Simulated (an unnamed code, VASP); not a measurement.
**Cross-check of ZrTiTeSeS2 (1T-ZrS2 under 1T-TiSeTe, AC) between VASP and the unnamed code**

One calculation is typed for both programs; each brings its own data sets. How far apart do they land? Of the first pair: The structure shown is the start of the unnamed-code relaxation below; VASP solves that cell, so the two are compared at the walk's first step.

Main program and level: unnamed code; plane waves, with VASP 6.6.1 beside it; PBE with D3(BJ).

## 1. Starting point

The cell holds 6 atoms: 2 S, 1 Zr, 1 Te, 1 Ti and 1 Se. Cell: a = 3.663 Å, b = 3.662 Å, c = 50.635 Å, α = 90.0°, β = 90.0°, γ = 120.0°. Vacuum lies along c.

Coordinates:

```cif
data_structure
_symmetry_space_group_name_H-M 'P 1'
_symmetry_Int_Tables_number 1
_cell_length_a 3.6625
_cell_length_b 3.6625
_cell_length_c 50.6348
_cell_angle_alpha 90.000
_cell_angle_beta 90.000
_cell_angle_gamma 120.000
_cell_volume 588.21
loop_
_atom_site_label
_atom_site_type_symbol
_atom_site_fract_x
_atom_site_fract_y
_atom_site_fract_z
_atom_site_occupancy
S1 S 0.66667 0.33333 0.40288 1
S2 S 0.33333 0.66667 0.46511 1
Zr3 Zr 0.00000 0.00000 0.43400 1
Te4 Te 0.33333 0.66667 0.52732 1
Ti5 Ti 0.66667 0.33333 0.56498 1
Se6 Se 0.00000 0.00000 0.59712 1
```

## 2. The unnamed code: relaxation, PBE with D3(BJ)

The unnamed code runs on its default PAW (the set named soft_2) files.

The two programs are compared at the cell with which this relaxation starts, whose forces are those of its first step.

input.yaml reads:

```yaml
crystal:
  lattice:
    - [3.6625, 0.0, 0.0]
    - [-1.83125, 3.1718180414, 0.0]
    - [0.0, 0.0, 50.6348138019]
  atoms:
    - { symbol: S, position: [0.6666666667, 0.3333333333, 0.4028848626] }
    - { symbol: Zr, position: [0.0, 0.0, 0.4339978844] }
    - { symbol: S, position: [0.3333333333, 0.6666666667, 0.4651109062] }
    - { symbol: Te, position: [0.3333333333, 0.6666666667, 0.5273210688] }
    - { symbol: Ti, position: [0.6666666667, 0.3333333333, 0.5649843329] }
    - { symbol: Se, position: [0.0, 0.0, 0.5971151374] }
  periodic: [true, true, false]
kpoints:
  mp_grid: { grid: [12, 12, 1] }
hamiltonian:
  xc: pbe
  dispersion: d3bj
scf:
  occupations: { method: fermi_dirac, width: 0.05 }
  convergence: { dr2_threshold: 1.0e-09 }
relax:
  f_tol: 0.004
  max_steps: 90
  cell: {}
output:
  write_potential: true
  write_density: true
  volumetric_format: npy
```

Launch:

```bash
> dft run input.yaml --threads 4 --pin off --max-ram 6144MiB --backend cpu --events-out ev --progress --plain --runs-dir out
```

Numbers of over 12 decimals in the logs are rounded to 6 here.

Log:

```text
Warning: relax.cell: scf.convergence.dr2_threshold = 1e-9 eV is looser than the 1.52508831879e-10 eV advised for a relaxation that steers and ends on the stress (1e-10 eV for each atom of the cell: 6, times the square of relax.cell.stress_2d_tol = 0.05 N/m over 19.8 Å (the atoms' height at the walk's start and 5 Å past either face), 2.521e-2 GPa, over a crystal's default 0.05). What an SCF threshold leaves in a stress goes as its square root, and in the free energy as the threshold itself, and one threshold admits the most on a small cell: [figures from the program's tests cut] Set scf.convergence.dr2_threshold to 1.52508831879e-10 eV or tighter. [rest of the remark cut]
Engine: dft, aarch64-unknown-linux-gnu
Pseudopotentials: kind: paw
Pseudopotential: S, paw, valence charge 6, recommended cutoff 420 eV (normal), S.paw
Pseudopotential: Zr, paw, valence charge 12, recommended cutoff 420 eV (normal), Zr.paw
Pseudopotential: Te, paw, valence charge 16, recommended cutoff 420 eV (normal), Te.paw
Pseudopotential: Ti, paw, valence charge 12, recommended cutoff 420 eV (normal), Ti.paw
Pseudopotential: Se, paw, valence charge 16, recommended cutoff 420 eV (normal), Se.paw
Functional definition: PBE
  parameter kappa = 0.804
  parameter beta = 0.066725
  exchange = pbe_x(kappa = kappa, mu = beta*pi^2/3)
  correlation = pbe_c(beta = beta)
Crystal: 6 atoms, lattice volume = 588.214 Å³
Basis set: ecut = 420 eV, 11437 PW (Γ), exchange–correlation on 50×50×720 points (8 copies of the dense FFT grid, shifted against one another)
Bands: 41, of which v1, the nominal top of the filled ones, is band 34 counted from 1 (33 counted from 0)
Symmetry: 6 space group operations
Space group: P3m1 (ITA 156), of the structure as read, at distance tolerance 8.4e-5 Å
k-points: 19 of 144 (time reversal used)
Non-local potential: S, projectors of the file, l = 0: 2, l = 1: 2, l = 2: 2
Non-local potential: Zr, projectors of the file, l = 0: 3, l = 1: 2, l = 2: 2, l = 3: 2
Non-local potential: Te, projectors of the file, l = 0: 2, l = 1: 2, l = 2: 2, l = 3: 2
Non-local potential: Ti, projectors of the file, l = 0: 3, l = 1: 2, l = 2: 3, l = 3: 1
Non-local potential: Se, projectors of the file, l = 0: 2, l = 1: 2, l = 2: 3, l = 3: 1
PAW form: soft (Blöchl's): semilocal exchange-correlation on the pseudo side does not see the compensation charge
PAW one-centre angular grid: S, 110 points (default); XC on 64 Gauss nodes
PAW one-centre angular grid: Zr, 590 points (default); XC on 64 Gauss nodes
PAW one-centre angular grid: Te, 590 points (default); XC on 64 Gauss nodes
PAW one-centre angular grid: Ti, 590 points (default); XC on 64 Gauss nodes
PAW one-centre angular grid: Se, 590 points (default); XC on 64 Gauss nodes
Initial density: superposition of atomic densities (neutral atoms: chi_scale 0, normalization atom), corrected by the library's trained network
Initial wavefunctions: pseudopotential atomic-orbital guess
Functional: x = pbe(κ = 0.804, μ = 0.219515), c = pbe(β = 0.066725)
SCF iter   1: F=—  HF=-20945.589984 eV  |F-HF|=—  |Δ(HF+E_count)|=         —  Δρ=1.45e-3  dr2=6.54e-2  ethr=1.77e-3  ⟨swp⟩=12.7  Hψ=4418  notcnv=0
preconditioner: auto → LDOS  [insulator: Δε(μ)=0.115 eV  Ē_g=6.487 eV  σ=0.050 eV  W_gap=0.52  n_scr=30 (ndim 8)  ℏωp=8.7 eV  f_vac=0.734  D(μ)=1.38/eV (n_scr^D=10)  ε∞_Penn≈2.8  β→1.0]
SCF iter   2: F=—  HF=-20945.591045 eV  |F-HF|=—  |Δ(HF+E_count)|=   1.06e-3  Δρ=1.63e-3  dr2=1.13e-1  ethr=9.61e-5  ⟨swp⟩=3.4  Hψ=1718  notcnv=0
SCF iter   3: F=—  HF=-20945.582562 eV  |F-HF|=—  |Δ(HF+E_count)|=   8.48e-3  Δρ=5.07e-4  dr2=7.13e-3  ethr=9.61e-5  ⟨swp⟩=2.7  Hψ=1170  notcnv=0
SCF iter   4: F=—  HF=-20945.581701 eV  |F-HF|=—  |Δ(HF+E_count)|=   8.61e-4  Δρ=1.78e-4  dr2=7.24e-4  ethr=1.05e-5  ⟨swp⟩=3.1  Hψ=1331  notcnv=0
SCF iter   5: F=—  HF=-20945.581630 eV  |F-HF|=—  |Δ(HF+E_count)|=   7.07e-5  Δρ=4.63e-5  dr2=5.11e-5  ethr=1.06e-6  ⟨swp⟩=2.9  Hψ=1221  notcnv=0
SCF iter   6: F=—  HF=-20945.581647 eV  |F-HF|=—  |Δ(HF+E_count)|=   1.63e-5  Δρ=2.61e-5  dr2=1.39e-5  ethr=7.52e-8  ⟨swp⟩=3.2  Hψ=1338  notcnv=0
SCF iter   7: F=—  HF=-20945.581647 eV  |F-HF|=—  |Δ(HF+E_count)|=   6.62e-7  Δρ=1.24e-5  dr2=1.75e-6  ethr=2.04e-8  ⟨swp⟩=2.8  Hψ=1176  notcnv=0
SCF iter   8: F=—  HF=-20945.581687 eV  |F-HF|=—  |Δ(HF+E_count)|=   3.97e-5  Δρ=4.28e-6  dr2=1.41e-7  ethr=2.57e-9  ⟨swp⟩=3.1  Hψ=1380  notcnv=0
[...]
SCF 5 converged in 8 iterations: F = -20946.043131 eV  dr2 = 6.26e-10
relax step   5: F+E_penalty+E_count = -20946.04313072 eV  Δ(F+E_penalty+E_count) = -1.235e-4 eV  max|allowed force component| = 3.727e-3 eV/Å  Δτ_max = 0.0073 Å  P = +0.005 N/m  Ω = 572.887 Å³  energy of the carried Pulay correction = +3.592e-4 eV  fix = [c, alpha, beta]  reactions: c +0.000 N/m  (8 SCF iters, accepted)
Initial wavefunctions: pseudopotential atomic-orbital guess (no wavefunctions were taken with the density)
iter 1 solved again at ethr=3.74e-7 eV; its pass at ethr=3.10e-3 eV (dr2=2.54e-4 eV) is discarded
SCF iter   1: F=—  HF=-20946.042609 eV  |F-HF|=—  |Δ(HF+E_count)|=         —  Δρ=1.15e-5  dr2=1.17e-7  ethr=3.74e-7  ⟨swp⟩=5.7  Hψ=7612  notcnv=0
eigensolver tolerance schedule: the retry pair's looser diagonalisation over-reported the residual by 2180.38 of it (diagonalisation noise at 0.36 of the residual, at the tolerance the schedule requests for it); recorded, not acted on — ethr = c·dr2/N_el stays at c = 1.0e-1
preconditioner: auto → LDOS  [metal: Δε(μ)=0.099 eV  Ē_g=6.817 eV  σ=0.050 eV  W_gap=0.45  n_scr=30 (ndim 8)  ℏωp=8.8 eV  f_vac=0.734  D(μ)=1.37/eV (n_scr^D=10)  β→1.0]
SCF iter   2: F=—  HF=-20946.042736 eV  |F-HF|=—  |Δ(HF+E_count)|=   1.28e-4  Δρ=3.44e-6  dr2=1.50e-7  ethr=1.71e-10  ⟨swp⟩=4.9  Hψ=2521  notcnv=0
SCF iter   3: F=—  HF=-20946.042736 eV  |F-HF|=—  |Δ(HF+E_count)|=   3.83e-8  Δρ=1.81e-6  dr2=8.22e-8  ethr=1.71e-10  ⟨swp⟩=2.9  Hψ=1557  notcnv=0
SCF iter   4: F=—  HF=-20946.042736 eV  |F-HF|=—  |Δ(HF+E_count)|=   9.77e-9  Δρ=5.16e-7  dr2=2.14e-9  ethr=1.21e-10  ⟨swp⟩=2.9  Hψ=1262  notcnv=0
SCF iter   5: F=-20946.042736 eV  HF=-20946.042736 eV  |F-HF|=2.34e-9  |Δ(HF+E_count)|=   3.83e-9  Δρ=1.44e-7  dr2=2.23e-10  ethr=1.47e-12  ⟨swp⟩=17.4  Hψ=6571  notcnv=0
SCF 6 converged in 5 iterations: F = -20946.042736 eV  dr2 = 2.23e-10
relax step   6: F+E_penalty+E_count = -20946.04273640 eV  Δ(F+E_penalty+E_count) = +3.943e-4 eV  max|allowed force component| = 3.858e-3 eV/Å  Δτ_max = 0.0000 Å  P = +0.007 N/m  Ω = 572.887 Å³  fix = [c, alpha, beta]  reactions: c +0.000 N/m  stress off target by 6.94e-3 N/m on what of the cell is left free  SCF on the basis re-selected at this cell (its energy is not comparable with the rows above)  (5 SCF iters)
basis re-selected at this cell: Δ(F+E_penalty+E_count) = +3.943e-4 eV, ΔP = +0.002 N/m vs the last step (what re-selecting the basis moved, of the pressure what is left beyond the Pulay correction that the steps carried, after the strain that the cell walked since its last selection, with what the two solves' SCF thresholds leave and, on support functions, any second-order correction that the steps lacked; it is no m [...]
WARN: The output density's exchange-correlation potential varies sharply where the density is thin. Do not read a vacuum level from v_tot or v_xc, or from such a field of the output density. On a cell that repeats whose density bears no net charge and no dipole along the vacuum's axis use v_es (v_loc + v_h of the components); under efield.dipole_correction with no amplitude use v_es + v_field, which holds any externa [...]
SCF converged after 5 iterations
Free energy (F): -20946.042736 eV
Harris-Foulkes:  -20946.042736 eV  (|F-HF|=2.34e-9)
Internal energy: -20946.031117 eV  (E = F + TS)
E sigma→0 (E₀):  -20946.036926 eV
Entropy (-TS):   -0.011620 eV (-1.937 meV/atom)
Fermi energy:    -5.233304 eV
--- Per-component energies (eV) ---
  E_band       = -1946.414592
  E_kinetic    = 1119.311492
  E_local      = -326401.014622  (includes V_loc(G=0)·N_el)
  E_nonlocal   = -763.992895
  E_hartree    = 162605.948045
  E_xc         = -683.969664
  E_vxc        = -692.678165  (∫ρ·V_xc dr)
  E_paw        = -11774.471708  (= ΣΔE_a)
  E_vpaw       = -419.939036  (= ΣTr[D̂ρ^β])
  E_aug_tail   = -0.000618  (compensation charges beyond the density's cutoff)
  E_ewald      = 154954.144413
  E_disp       = -1.985560  (pairwise vdW)
  E_smearing   = -0.011620  (= −TS)
  E_closure    = -0.000000  (closes the sum)
  Σ components = -20946.042736   (vs F -20946.042736, Δ=0.00e0)
--- Forces (eV/Å), atoms counted from 1 ---
  atom   1  S      0.00000000     0.00000000    -0.00385914
  atom   2  Zr    -0.00000000     0.00000000     0.00257619
  atom   3  S      0.00000000    -0.00000000     0.00244942
  atom   4  Te     0.00000000     0.00000000    -0.00099936
  atom   5  Ti     0.00000000    -0.00000000    -0.00298451
  atom   6  Se     0.00000000    -0.00000000     0.00280968
  max |Σ_I F_I| component: 7.72e-6 eV/Å
--- 2D stress c σ (N/m, compression-positive) ---
        0.006937      -0.000000      -0.000000
       -0.000000       0.006937      -0.000000
       -0.000000      -0.000000       0.000000
  P = ½ c Tr σ = 0.0069 N/m
--- Band table (eV; the first three rows and the last of 19) ---
  k-point 0: bands = [... 30 lower, -6.1778, -6.1778, -4.8328, -4.8328, -4.4758, -4.4758, -4.4342, -4.1888, ... 3 higher]
  k-point 1: bands = [... 30 lower, -6.3868, -6.3630, -5.3171, -5.0779, -4.6339, -4.4152, -4.2220, -3.9967, ... 3 higher]
  k-point 2: bands = [... 30 lower, -6.7593, -6.5039, -6.1185, -5.4495, -4.7687, -4.5119, -3.8937, -3.8016, ... 3 higher]
  k-point 18: bands = [... 30 lower, -8.0690, -7.8536, -7.5466, -7.1359, -4.1708, -4.0272, -4.0250, -3.6463, ... 3 higher]
  the weakly bound empty levels are not read free of the cell's end (no_gap_told)
--- Relaxed structure (5 steps of the walk, 5 accepted, 1 SCFs on fresh bases) ---
  F+E_penalty+E_count = -20946.04273640 eV   max|allowed force component| = 3.858e-3 eV/Å   (the final SCF, on the basis selected at the relaxed cell)
  cell:  # Å, volume = 572.8869 Å³
    - [3.614469, 0, 0]
    - [-1.807235, 3.130222, 0]
    - [0, 0, 50.6348138019]
  atoms:
    - { symbol: S, position: [0.666667, 0.333333, 0.402431] }
    - { symbol: Zr, position: [0, 0, 0.431518] }
    - { symbol: S, position: [0.333333, 0.666667, 0.460677] }
    - { symbol: Te, position: [0.333333, 0.666667, 0.531799] }
    - { symbol: Ti, position: [0.666667, 0.333333, 0.568395] }
    - { symbol: Se, position: [0, 0, 0.596593] }
```

Elapsed: 93 s, on 4 threads of Arm Neoverse V1, shared host; peak memory 1.2 GiB.

[end of part 1 of 2]

[Lines on the potential files, build, host, timing and source positions are cut from VASP's logs without a mark.]

[Logs are printed without paths, hosts, clocks, repeated set-up lines and the standing remarks that a program may print on its own settings, such as how far it seeks lower states.]

[Hosts, paths, dates, database ids (printed as entryN), source tags and the programs' standing remarks are cut or masked in the printed files.]

[VASP runs that did not converge can be left out without a line of their own.]
